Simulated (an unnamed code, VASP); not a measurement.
# Cross-check of TeWSe between VASP and the unnamed code

One calculation is typed for both programs; each brings its own data sets. How far apart do they land? The cell is taken from a series of runs on this material, whose earlier steps may have relaxed, scaled, displaced or heated it; both programs get it as it stands.

Program: the unnamed code. Level of theory: plane waves, with VASP 6.6.1 beside it; PBEsol. Results are calculated unless marked as measured.

### 1. Starting point

The cell holds 3 atoms: 1 W, 1 Se and 1 Te. Cell: a = 3.381 Å, b = 3.432 Å, c = 30.400 Å, α = 90.0°, β = 90.0°, γ = 119.5°. Vacuum lies along c.

### 2. The unnamed code: zone-centre phonons, PBEsol, pair 1

The unnamed code runs on its PAW soft_1 files.

Second derivatives magnify differences that forces hide, and they need a tight electronic threshold.

File input.yaml:

```yaml
crystal:
  lattice:
    - [3.3813300381, 0.0, 0.0]
    - [-1.690665019, 2.9868840658, 0.0]
    - [0.0, 0.0, 30.4]
  atoms:
    - { symbol: W, position: [0.3343024658, 0.6686049317, 0.3305703146] }
    - { symbol: Se, position: [0.6661515642, 0.3323031284, 0.3834003622] }
    - { symbol: Te, position: [0.6662126367, 0.3324252734, 0.2695819548] }
  periodic: [true, true, false]
kpoints:
  mp_grid: { grid: [9, 9, 1] }
hamiltonian:
  xc: pbesol
  pseudopotentials: { kind: paw, paw: { folder: soft_1 }, xc_functional: pbe }
scf:
  occupations: { method: fixed }
output:
  eigenvalues: true
phonons:
  method: dfpt
```

The run is started by

```bash
$ dft run input.yaml --threads 4 --pin off --max-ram 16384MiB --backend cpu --events-out ev --progress --plain --runs-dir out
```

Numbers of over 12 decimals in the logs are rounded to 6 here.

Log:

```text
zone centre: on kpoints.mp_grid the ground state, and the responses unless they are solved on pairs of k-points, stand on 25 of the mesh's 81 k-points, reduced under 2 symmetry operations, with k and −k counted as one. Each operation leaves every solved displacement unchanged or reverses it
Engine: dft, aarch64-unknown-linux-gnu
Pseudopotentials: kind: paw
Pseudopotential: W, paw, valence charge 14, recommended cutoff 420 eV (normal), soft_1/W.paw
Pseudopotential: Se, paw, valence charge 16, recommended cutoff 420 eV (normal), soft_1/Se.paw
Pseudopotential: Te, paw, valence charge 16, recommended cutoff 420 eV (normal), soft_1/Te.paw
Functional definition: PBEsol
  exchange = pbesol_x
  correlation = pbesol_c
Crystal: 3 atoms, lattice volume = 307.029 Å³
Basis set: ecut = 420 eV, 6005 PW (Γ), exchange–correlation on 48×48×432 points (8 copies of the dense FFT grid, shifted against one another)
Bands: 28, of which v1, the nominal top of the filled ones, is band 23 counted from 1 (22 counted from 0)
Symmetry: 2 space group operations
k-points: 25 of 81 (time reversal used)
Non-local potential: W, projectors of the file, l = 0: 3, l = 1: 2, l = 2: 2, l = 3: 1
Non-local potential: Se, projectors of the file, l = 0: 2, l = 1: 2, l = 2: 3, l = 3: 1
Non-local potential: Te, projectors of the file, l = 0: 2, l = 1: 2, l = 2: 2, l = 3: 1
PAW form: soft (Blöchl's): semilocal exchange-correlation on the pseudo side does not see the compensation charge
PAW frozen core: W, regenerated for the run's functional, and the local potential with it (the file was generated under x = pbe(κ = 0.804, μ = 0.219515), c = pbe(β = 0.066725))
PAW frozen core: Se, regenerated for the run's functional, and the local potential with it (the file was generated under x = pbe(κ = 0.804, μ = 0.219515), c = pbe(β = 0.066725))
PAW frozen core: Te, regenerated for the run's functional, and the local potential with it (the file was generated under x = pbe(κ = 0.804, μ = 0.219515), c = pbe(β = 0.066725))
PAW one-centre angular grid: W, 590 points (default); XC on 64 Gauss nodes
PAW one-centre angular grid: Se, 590 points (default); XC on 64 Gauss nodes
PAW one-centre angular grid: Te, 590 points (default); XC on 64 Gauss nodes
Initial density: superposition of atomic densities (neutral atoms: chi_scale 0, normalization atom)
Initial wavefunctions: pseudopotential atomic-orbital guess
Functional: x = pbesol(κ = 0.804, μ = 0.123457), c = pbesol(β = 0.046)
SCF iter   1: F=—  HF=-22584.686011 eV  |F-HF|=—  |Δ(HF+E_count)|=         —  Δρ=1.48e-2  dr2=2.28e0  ethr=3.10e-3  ⟨swp⟩=7.6  Hψ=3570  notcnv=0  defer=74
preconditioner: auto → Resta (q_TF=auto, 1.988 Å⁻¹)  ε∞=2.1  [insulator: Δε(μ)=1.187 eV  Ē_g=8.394 eV  n_scr=18 (ndim 8)  ℏωp=9.0 eV  f_vac=0.751  ε∞_Penn≈2.1  vacuum switching on, ρ_ref=5.1e-3 e/Å³]
SCF iter   2: F=—  HF=-22584.617175 eV  |F-HF|=—  |Δ(HF+E_count)|=   6.88e-2  Δρ=1.27e-2  dr2=3.57e0  ethr=3.10e-3  ⟨swp⟩=5.3  Hψ=1553  notcnv=0  defer=63
SCF iter   3: F=—  HF=-22584.321752 eV  |F-HF|=—  |Δ(HF+E_count)|=   2.95e-1  Δρ=6.58e-3  dr2=4.84e-1  ethr=3.10e-3  ⟨swp⟩=4.3  Hψ=1200  notcnv=0  defer=71
SCF iter   4: F=—  HF=-22584.274661 eV  |F-HF|=—  |Δ(HF+E_count)|=   4.71e-2  Δρ=3.25e-3  dr2=9.13e-2  ethr=1.05e-3  ⟨swp⟩=3.1  Hψ=1137  notcnv=0  defer=74
SCF iter   5: F=—  HF=-22584.263168 eV  |F-HF|=—  |Δ(HF+E_count)|=   1.15e-2  Δρ=1.32e-3  dr2=4.31e-3  ethr=1.98e-4  ⟨swp⟩=3.2  Hψ=1132  notcnv=0  defer=75
SCF iter   6: F=—  HF=-22584.263312 eV  |F-HF|=—  |Δ(HF+E_count)|=   1.44e-4  Δρ=4.05e-4  dr2=6.91e-4  ethr=9.37e-6  ⟨swp⟩=4.6  Hψ=1597  notcnv=0  defer=75
SCF iter   7: F=—  HF=-22584.263385 eV  |F-HF|=—  |Δ(HF+E_count)|=   7.38e-5  Δρ=1.34e-4  dr2=7.00e-5  ethr=1.50e-6  ⟨swp⟩=3.0  Hψ=1148  notcnv=0  defer=75
SCF iter   8: F=—  HF=-22584.263405 eV  |F-HF|=—  |Δ(HF+E_count)|=   1.94e-5  Δρ=3.77e-5  dr2=6.03e-6  ethr=1.52e-7  ⟨swp⟩=3.2  Hψ=1141  notcnv=0  defer=74
SCF iter   9: F=—  HF=-22584.263412 eV  |F-HF|=—  |Δ(HF+E_count)|=   7.36e-6  Δρ=8.71e-6  dr2=3.64e-7  ethr=1.31e-8  ⟨swp⟩=3.9  Hψ=1445  notcnv=0  defer=72
SCF iter  10: F=—  HF=-22584.263403 eV  |F-HF|=—  |Δ(HF+E_count)|=   9.44e-6  Δρ=2.25e-6  dr2=2.27e-8  ethr=7.91e-10  ⟨swp⟩=3.0  Hψ=1393  notcnv=0  defer=73
SCF iter  11: F=—  HF=-22584.263403 eV  |F-HF|=—  |Δ(HF+E_count)|=   2.78e-8  Δρ=3.86e-7  dr2=2.10e-9  ethr=4.94e-11  ⟨swp⟩=3.6  Hψ=1452  notcnv=0  defer=73
SCF iter  12: F=—  HF=-22584.263403 eV  |F-HF|=—  |Δ(HF+E_count)|=   3.08e-9  Δρ=2.02e-7  dr2=1.43e-9  ethr=4.56e-12  ⟨swp⟩=3.9  Hψ=1524  notcnv=0  defer=73
SCF iter  13: F=—  HF=-22584.263403 eV  |F-HF|=—  |Δ(HF+E_count)|=  7.71e-10  Δρ=1.57e-7  dr2=3.21e-10  ethr=3.12e-12  ⟨swp⟩=2.5  Hψ=840  notcnv=0  defer=73
SCF iter  14: F=-22584.263403 eV  HF=-22584.263403 eV  |F-HF|=1.64e-10  |Δ(HF+E_count)|=  5.46e-11  Δρ=5.04e-8  dr2=1.73e-11  ethr=1.00e-12  ⟨swp⟩=27.6  Hψ=7366  notcnv=0
SCF 1 converged in 14 iterations: F = -22584.263403 eV  dr2 = 1.73e-11
  greatest PAW one-centre occupation: 1.000 electrons in one spin orbital (limit 2), on the Se atom at site 1 (counted from 0), in its partial waves of l = 2
DFPT response loops at Γ: preconditioner auto → none (the input reference at scf.mixing.eps_inf says where Resta's filter doesn't serve); β = 0.50; Broyden in place of MSR1
SCF converged after 14 iterations
Free energy (F): -22584.263403 eV
Harris-Foulkes:  -22584.263403 eV  (|F-HF|=1.64e-10)
Internal energy: -22584.263403 eV  (E = F + TS)
E sigma→0 (E₀):  -22584.263403 eV
Fermi energy:    -5.026241 eV
--- Per-component energies (eV) ---
  E_band       = -1534.356630
  E_kinetic    = 706.705455
  E_local      = -115464.964391  (includes V_loc(G=0)·N_el)
  E_nonlocal   = -305.814860
  E_hartree    = 57352.457317
  E_xc         = -472.123621
  E_vxc        = -423.592298  (∫ρ·V_xc dr)
  E_paw        = -15132.199746  (= ΣΔE_a)
  E_vpaw       = -751.604180  (= ΣTr[D̂ρ^β])
  E_aug_tail   = -0.000123  (compensation charges beyond the density's cutoff)
  E_ewald      = 50730.071446
  E_core_change = 1.605121  (= ΣΔE_core)
  E_smearing   = -0.000000  (= −TS)
  E_closure    = 0.000000  (closes the sum)
  Σ components = -22584.263403   (vs F -22584.263403, Δ=0.00e0)
--- Band table (eV; the first three rows and the last of 25) ---
  k-point 0: bands = [... 19 lower, -7.1801, -5.9684, -5.8111, -5.1865, -2.1594 (-2.1594°), -2.0296 (-2.0296°), -1.4120 (-1.4120°), -1.1998, ... 1 higher]
  k-point 1: bands = [... 19 lower, -7.0846, -6.1406, -6.0007, -5.2440, -2.5543, -2.2367, -1.9713 (-1.9713°), -1.3224, ... 1 higher]
  k-point 2: bands = [... 19 lower, -7.0704, -6.5256, -6.1165, -5.6633, -3.2034, -2.3620, -2.3548, -1.0732, ... 1 higher]
  k-point 24: bands = [... 19 lower, -8.2352, -7.5755, -6.4898, -5.5455, -3.3966, -2.5612, -2.3005, -0.8141, ... 1 higher]
  ° read free of the cell's end (the report's vacuum.weakly_bound_levels)
--- Phonons (Γ-DFPT): 9 representative perturbations + reference, on 25 of 81 k-points (Σ response iterations 39) ---
  k mesh reduced under 2 symmetry operations, with k and −k counted as one. Each operation leaves every solved displacement unchanged or reverses it
  ASR residual: 1.178e-4 → 0.000e0 eV/Å²; symmetrization residual: 4.476e-5 eV/Å²
  ASR residual per site (eV/Å²): 9.10e-5 2.93e-5 1.18e-4
  Γ frequencies (cm⁻¹): 0.00 0.00 0.00 139.09 140.10 202.34 223.09 225.72 280.33
  non-analytic LO–TO correction: not included (Born effective charges unavailable; polar crystals: no LO–TO splitting at Γ)
```

It took 71 s on 4 threads of Arm Neoverse V1, shared host; peak memory 1.2 GiB.

(Continued in part 2 of 3.)

[Lines on the potential files, build, host, timing and source positions are cut from VASP's logs without a mark.]

[Logs are printed without paths, hosts, clocks, repeated set-up lines and the standing remarks that a program may print on its own settings, such as how far it seeks lower states.]

[Hosts, paths, dates, database ids (printed as entryN), source tags and the programs' standing remarks are cut or masked in the printed files.]

[VASP runs that did not converge can be left out without a line of their own.]
